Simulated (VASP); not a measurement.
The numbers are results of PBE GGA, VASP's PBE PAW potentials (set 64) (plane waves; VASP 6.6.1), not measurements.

The input files of a VASP run:

### INCAR
```
! general
SYSTEM   = YN
PREC     = Accurate
ENCUT    = 520   ! plane-wave cut-off (eV)
LREAL    = F   ! projection in real space or not
LASPH    = T   ! aspherical one-centre terms

! electronic loop
EDIFF    = 1E-8
NELM     = 100
ALGO     = Normal   ! blocked Davidson
LMAXMIX  = 4   ! l cut-off of mixed one-centre charges

! smearing
ISMEAR   = 0
SIGMA    = 0.01   ! width (eV)

! functional
GGA      = PE   ! PBE

! ions
IBRION   = 8
NSW      = 1

! output
LWAVE    = F
LCHARG   = F

! other
LEPSILON = T
```

**POSCAR**
```
YN
1
   -0.0000000000     2.4524426897     2.4524426897
    2.4524426897     0.0000000000     2.4524426897
    2.4524426897     2.4524426897    -0.0000000000
Y N
1 1
Direct
  0.0000000000   0.0000000000   0.0000000000
  0.5000000000   0.5000000000   0.5000000000
```

File KPOINTS:
```
kpoints
0
Gamma
 17 17 17
0 0 0
```

POTCAR, in this order: Y_sv N (PBE.64 set). Program: vasp_std.

The resulting files:

### OSZICAR
```
...
 Linear response to external field, progress :
  Direction:   2
       N       E                     dE             d eps       ncg     rms          rms(c)
RMM:   1    -0.895194772357E+00   -0.89519E+00   -0.57958E+00 20999   0.587E+00
RMM:   2    -0.102743223187E+01   -0.13224E+00   -0.86118E-02 19901   0.121E+00    0.271E+00
RMM:   3    -0.102356671243E+01    0.38655E-02   -0.28103E-02 19354   0.107E+00    0.155E+00
RMM:   4    -0.105782526051E+01   -0.34259E-01   -0.20396E-02 19014   0.112E+00    0.166E-01
RMM:   5    -0.106785203740E+01   -0.10027E-01   -0.45680E-03 21143   0.391E-01    0.506E-02
RMM:   6    -0.106908647154E+01   -0.12344E-02   -0.10155E-03 22744   0.141E-01    0.417E-02
RMM:   7    -0.106961104543E+01   -0.52457E-03   -0.14437E-04 22108   0.491E-02    0.280E-02
RMM:   8    -0.107007589541E+01   -0.46485E-03   -0.38563E-04 21415   0.296E-02    0.303E-03
RMM:   9    -0.107007965290E+01   -0.37575E-05   -0.19615E-04 23156   0.107E-02    0.133E-03
RMM:  10    -0.107009191424E+01   -0.12261E-04   -0.15008E-04 22713   0.451E-03    0.114E-03
RMM:  11    -0.107010992548E+01   -0.18011E-04   -0.55846E-05 22575   0.221E-03    0.374E-04
RMM:  12    -0.107011357269E+01   -0.36472E-05   -0.48057E-05 23423   0.101E-03    0.192E-04
RMM:  13    -0.107011394078E+01   -0.36808E-06   -0.16805E-05 22200   0.444E-04    0.979E-05
RMM:  14    -0.107011404746E+01   -0.10669E-06   -0.13604E-05 21889   0.247E-04    0.602E-05
RMM:  15    -0.107011378043E+01    0.26704E-06   -0.49141E-06 16836   0.128E-04    0.115E-05
RMM:  16    -0.107011369693E+01    0.83493E-07   -0.37785E-06 13796   0.926E-05    0.711E-06
 Linear response to external field, progress :
  Direction:   3
       N       E                     dE             d eps       ncg     rms          rms(c)
RMM:   1    -0.895227409693E+00   -0.89523E+00   -0.57962E+00 20987   0.587E+00
RMM:   2    -0.102743344367E+01   -0.13221E+00   -0.86134E-02 19902   0.121E+00    0.271E+00
RMM:   3    -0.102356625244E+01    0.38672E-02   -0.28102E-02 19356   0.107E+00    0.155E+00
RMM:   4    -0.105782485209E+01   -0.34259E-01   -0.20396E-02 19011   0.112E+00    0.166E-01
RMM:   5    -0.106785148360E+01   -0.10027E-01   -0.45685E-03 21148   0.391E-01    0.506E-02
RMM:   6    -0.106908507510E+01   -0.12336E-02   -0.98158E-04 22750   0.141E-01    0.417E-02
RMM:   7    -0.106961086626E+01   -0.52579E-03   -0.97319E-05 22100   0.491E-02    0.280E-02
RMM:   8    -0.107007617941E+01   -0.46531E-03   -0.70184E-05 21421   0.296E-02    0.303E-03
RMM:   9    -0.107007917813E+01   -0.29987E-05   -0.19714E-06 23147   0.107E-02    0.133E-03
RMM:  10    -0.107009141059E+01   -0.12232E-04   -0.13831E-05 22710   0.451E-03    0.114E-03
RMM:  11    -0.107010987149E+01   -0.18461E-04    0.75644E-06 22576   0.221E-03    0.369E-04
RMM:  12    -0.107011344900E+01   -0.35775E-05   -0.19732E-06 23378   0.100E-03    0.195E-04
RMM:  13    -0.107011381591E+01   -0.36691E-06    0.31236E-06 22100   0.445E-04    0.103E-04
RMM:  14    -0.107011398875E+01   -0.17285E-06    0.13419E-07 21873   0.251E-04    0.629E-05
RMM:  15    -0.107011372431E+01    0.26444E-06    0.12273E-06 16952   0.128E-04    0.128E-05
RMM:  16    -0.107011362929E+01    0.95022E-07    0.18781E-07 13897   0.933E-05    0.676E-06
 Linear response DOF=           2
 Linear response progress:
  Degree of freedom:   1/  2
       N       E                     dE             d eps       ncg     rms          rms(c)
RMM:   1    -0.277158334531E+00   -0.27716E+00    0.27757E+00 12287   0.122E+01
RMM:   2    -0.264097483818E+00    0.13061E-01   -0.95422E-02 16063   0.199E+00    0.484E-01
RMM:   3    -0.265614050600E+00   -0.15166E-02   -0.90364E-03 18774   0.561E-01    0.326E-01
RMM:   4    -0.265964109996E+00   -0.35006E-03   -0.12959E-03 21018   0.211E-01    0.487E-02
RMM:   5    -0.266021735701E+00   -0.57626E-04   -0.21631E-04 23089   0.776E-02    0.142E-02
RMM:   6    -0.265994918298E+00    0.26817E-04   -0.29287E-05 22707   0.308E-02    0.681E-03
RMM:   7    -0.265949364928E+00    0.45553E-04   -0.65111E-06 22862   0.129E-02    0.123E-03
RMM:   8    -0.265937186187E+00    0.12179E-04    0.56638E-06 23225   0.542E-03    0.321E-04
RMM:   9    -0.265936611980E+00    0.57421E-06    0.14497E-06 24151   0.268E-03    0.228E-04
RMM:  10    -0.265936058776E+00    0.55320E-06    0.20021E-06 23652   0.143E-03    0.841E-05
RMM:  11    -0.265936138180E+00   -0.79404E-07    0.13878E-06 24291   0.880E-04    0.419E-05
RMM:  12    -0.265936607463E+00   -0.46928E-06    0.14545E-06 24156   0.580E-04    0.565E-05
RMM:  13    -0.265937057495E+00   -0.45003E-06    0.97706E-07 23116   0.436E-04    0.391E-05
RMM:  14    -0.265936617203E+00    0.44029E-06    0.10145E-06 22064   0.338E-04    0.371E-05
RMM:  15    -0.265936678523E+00   -0.61320E-07    0.53654E-07 24439   0.258E-04    0.491E-05
RMM:  16    -0.265936579965E+00    0.98558E-07    0.45742E-07 23201   0.210E-04    0.784E-05
RMM:  17    -0.265936897560E+00   -0.31759E-06    0.24322E-07 21865   0.182E-04    0.574E-05
RMM:  18    -0.265937029167E+00   -0.13161E-06    0.26814E-07 24073   0.150E-04    0.539E-05
RMM:  19    -0.265936997585E+00    0.31582E-07    0.16376E-07 20914   0.126E-04    0.676E-05
RMM:  20    -0.265937278083E+00   -0.28050E-06    0.75322E-08 20481   0.117E-04    0.439E-05
RMM:  21    -0.265937570802E+00   -0.29272E-06    0.64754E-08 22237   0.106E-04    0.185E-05
RMM:  22    -0.265937798082E+00   -0.22728E-06    0.10273E-08 22069   0.912E-05    0.217E-06
RMM:  23    -0.265937811420E+00   -0.13339E-07    0.80069E-08 20186   0.745E-05    0.364E-06
RMM:  24    -0.265937852725E+00   -0.41305E-07   -0.16665E-08 19045   0.659E-05    0.376E-06
RMM:  25    -0.265937937286E+00   -0.84561E-07    0.30109E-08 20618   0.609E-05    0.165E-06
RMM:  26    -0.265938084677E+00   -0.14739E-06   -0.18233E-08 23235   0.578E-05    0.134E-05
RMM:  27    -0.265937973927E+00    0.11075E-06    0.95653E-09 19904   0.511E-05    0.110E-06
RMM:  28    -0.265937995921E+00   -0.21995E-07   -0.23275E-08 13087   0.437E-05    0.154E-06
RMM:  29    -0.265937990110E+00    0.58116E-08   -0.10115E-08 11150   0.399E-05    0.433E-06
 Linear response progress:
  Degree of freedom:   2/  2
       N       E                     dE             d eps       ncg     rms          rms(c)
RMM:   1    -0.243430479587E+00   -0.24343E+00    0.55389E-03 21195   0.295E+00
RMM:   2    -0.231581439501E+00    0.11849E-01   -0.16047E-02 17907   0.597E-01    0.571E-01
RMM:   3    -0.232936085239E+00   -0.13546E-02   -0.23362E-03 18510   0.238E-01    0.329E-01
RMM:   4    -0.234759406631E+00   -0.18233E-02   -0.82039E-04 17407   0.176E-01    0.395E-02
RMM:   5    -0.234662456181E+00    0.96950E-04   -0.17918E-04 20038   0.586E-02    0.126E-02
RMM:   6    -0.234677767533E+00   -0.15311E-04   -0.28858E-05 21721   0.191E-02    0.869E-03
RMM:   7    -0.234660654711E+00    0.17113E-04   -0.29382E-06 20499   0.882E-03    0.223E-03
RMM:   8    -0.234673707035E+00   -0.13052E-04   -0.29328E-06 21596   0.385E-03    0.114E-03
RMM:   9    -0.234675628244E+00   -0.19212E-05    0.15929E-06 22367   0.166E-03    0.209E-04
RMM:  10    -0.234676198361E+00   -0.57012E-06   -0.52628E-07 23223   0.662E-04    0.839E-05
RMM:  11    -0.234676515006E+00   -0.31664E-06   -0.78136E-08 22878   0.265E-04    0.421E-05
RMM:  12    -0.234676484755E+00    0.30251E-07   -0.20788E-07 23024   0.124E-04    0.186E-05
RMM:  13    -0.234676463260E+00    0.21495E-07   -0.88273E-08 23491   0.631E-05    0.147E-05
RMM:  14    -0.234676450148E+00    0.13112E-07   -0.95568E-08 22613   0.386E-05    0.601E-06
RMM:  15    -0.234676441655E+00    0.84930E-08   -0.63974E-08 22393   0.280E-05    0.179E-06
 Linear response finished
```

OUTCAR:
```
------------------------ aborting loop because EDIFF is reached ----------------------------------------

 HEAD OF MICROSCOPIC STATIC DIELECTRIC TENSOR (INDEPENDENT PARTICLE, excluding Hartree and local field effects)
 ------------------------------------------------------
          13.674119    -0.000000    -0.000000
           0.000000    13.674119    -0.000000
           0.000000    -0.000000    13.674119
 ------------------------------------------------------

 MACROSCOPIC STATIC DIELECTRIC TENSOR (including local field effects in DFT)
 ------------------------------------------------------
          13.434029    -0.000000    -0.000000
          -0.000000    13.434029    -0.000000
          -0.000000     0.000000    13.434029
 ------------------------------------------------------

 PIEZOELECTRIC TENSOR (including local field effects)  for field in x, y, z        (e  Angst)
          XX          YY          ZZ          XY          YZ          ZX
  --------------------------------------------------------------------------------
  x     0.00000     0.00000     0.00000     0.00000     0.00000     0.00000
  y     0.00000     0.00000     0.00000     0.00000     0.00000     0.00000
  z     0.00000     0.00000     0.00000     0.00000     0.00000     0.00000

 PIEZOELECTRIC TENSOR (including local field effects)  for field in x, y, z        (C/m^2)
          XX          YY          ZZ          XY          YZ          ZX
  --------------------------------------------------------------------------------
  x     0.00000     0.00000     0.00000     0.00000     0.00000     0.00000
  y     0.00000     0.00000     0.00000     0.00000     0.00000     0.00000
  z     0.00000     0.00000     0.00000     0.00000     0.00000     0.00000

 BORN EFFECTIVE CHARGES (including local field effects) (in |e|, cummulative output)
 ---------------------------------------------------------------------------------
 ion    1
    1     4.60451     0.00000    -0.00000
    2    -0.00000     4.60451    -0.00000
    3    -0.00000     0.00000     4.60451
 ion    2
    1    -4.60451     0.00000     0.00000
    2     0.00000    -4.60451     0.00000
    3     0.00000    -0.00000    -4.60451

   1 f  =    5.135526 THz    32.267464 2PiTHz  171.302721 cm-1    21.238821 meV
             X         Y         Z           dx          dy          dz
      0.000000  0.000000  0.000000     0.369275    0.000000    0.000000
      2.452443  2.452443  2.452443    -0.929320    0.000000    0.000000

   2 f  =    5.135526 THz    32.267464 2PiTHz  171.302721 cm-1    21.238821 meV
             X         Y         Z           dx          dy          dz
      0.000000  0.000000  0.000000     0.000000   -0.369275    0.000000
      2.452443  2.452443  2.452443     0.000000    0.929320    0.000000

   3 f  =    5.135526 THz    32.267464 2PiTHz  171.302721 cm-1    21.238821 meV
             X         Y         Z           dx          dy          dz
      0.000000  0.000000  0.000000     0.000000    0.000000   -0.369275
      2.452443  2.452443  2.452443     0.000000   -0.000000    0.929320

   4 f/i=    0.002314 THz     0.014541 2PiTHz    0.077193 cm-1     0.009571 meV
             X         Y         Z           dx          dy          dz
      0.000000  0.000000  0.000000    -0.049178    0.359030    0.855754
      2.452443  2.452443  2.452443    -0.019541    0.142664    0.340043

   5 f/i=    0.002314 THz     0.014541 2PiTHz    0.077193 cm-1     0.009571 meV
             X         Y         Z           dx          dy          dz
      0.000000  0.000000  0.000000     0.489987   -0.717722    0.329277
      2.452443  2.452443  2.452443     0.194701   -0.285194    0.130842

   6 f/i=    0.002314 THz     0.014541 2PiTHz    0.077193 cm-1     0.009571 meV
             X         Y         Z           dx          dy          dz
      0.000000  0.000000  0.000000    -0.788118   -0.468623    0.151319
      2.452443  2.452443  2.452443    -0.313167   -0.186212    0.060128

 MACROSCOPIC STATIC DIELECTRIC TENSOR IONIC CONTRIBUTION
 ------------------------------------------------------
          99.535183     0.000000    -0.000000
           0.000000    99.535183     0.000000
          -0.000000     0.000000    99.535183
 ------------------------------------------------------

 ELASTIC MODULI CONTR FROM IONIC RELAXATION (kBar)
 Direction    XX          YY          ZZ          XY          YZ          ZX
 --------------------------------------------------------------------------------
 XX           0.0000      0.0000      0.0000      0.0000      0.0000      0.0000
 YY           0.0000      0.0000      0.0000      0.0000      0.0000      0.0000
 ZZ           0.0000      0.0000      0.0000      0.0000      0.0000      0.0000
 XY           0.0000      0.0000      0.0000      0.0000      0.0000      0.0000
 YZ           0.0000      0.0000      0.0000      0.0000      0.0000      0.0000
 ZX           0.0000      0.0000      0.0000      0.0000      0.0000      0.0000
 --------------------------------------------------------------------------------

 PIEZOELECTRIC TENSOR IONIC CONTR  for field in x, y, z        (C/m^2)
          XX          YY          ZZ          XY          YZ          ZX
  --------------------------------------------------------------------------------
  x     0.00000     0.00000     0.00000     0.00000     0.00000     0.00000
  y     0.00000     0.00000     0.00000     0.00000     0.00000     0.00000
  z     0.00000     0.00000     0.00000     0.00000     0.00000     0.00000
```
(Selected blocks of OUTCAR.)

OUTCAR:
```
 val. band max:        4.0928757142   @ k =   0.0000   0.0000   0.0000

 cond. band min:       4.3170365047   @ k =   0.4706   0.4706   0.0000


 Fermi energy:         4.2285436213

 k-point     1 :       0.0000    0.0000    0.0000
  band No.  band energies     occupation
      1     -36.7783      2.00000
      2     -16.4295      2.00000
      3     -16.4295      2.00000
      4     -16.4295      2.00000
      5      -8.7959      2.00000
      6       4.0929      2.00000
      7       4.0929      2.00000
      8       4.0929      2.00000
      9       7.2208      0.00000
     10       7.2208      0.00000
     11       7.2208      0.00000
     12       8.1583      0.00000

 k-point     2 :       0.0588    0.0000    0.0000
  band No.  band energies     occupation
      1     -36.7745      2.00000
      2     -16.4720      2.00000
      3     -16.4323      2.00000
      4     -16.4323      2.00000
      5      -8.7355      2.00000
      6       3.8532      2.00000
      7       3.9673      2.00000
      8       3.9673      2.00000
      9       7.2524      0.00000
     10       7.3075      0.00000
     11       7.3075      0.00000
     12       8.3732      0.00000

 k-point     3 :       0.1176    0.0000    0.0000
  band No.  band energies     occupation
      1     -36.7636      2.00000
      2     -16.5907      2.00000
      3     -16.4403      2.00000
      4     -16.4403      2.00000
      5      -8.5650      2.00000
      6       3.2741      2.00000
      7       3.6488      2.00000
      8       3.6488      2.00000
      9       7.3174      0.00000
     10       7.5511      0.00000
     11       7.5511      0.00000
     12       8.9324      0.00000

 k-point     4 :       0.1765    0.0000    0.0000
  band No.  band energies     occupation
      1     -36.7470      2.00000
      2     -16.7631      2.00000
      3     -16.4524      2.00000
      4     -16.4524      2.00000
      5      -8.3109      2.00000
      6       2.5636      2.00000
...
```

The dielectric response may not be converged in the k-mesh; for small gaps it tends to come out too large.

The compound is YN in the rock salt structure. It was relaxed first.
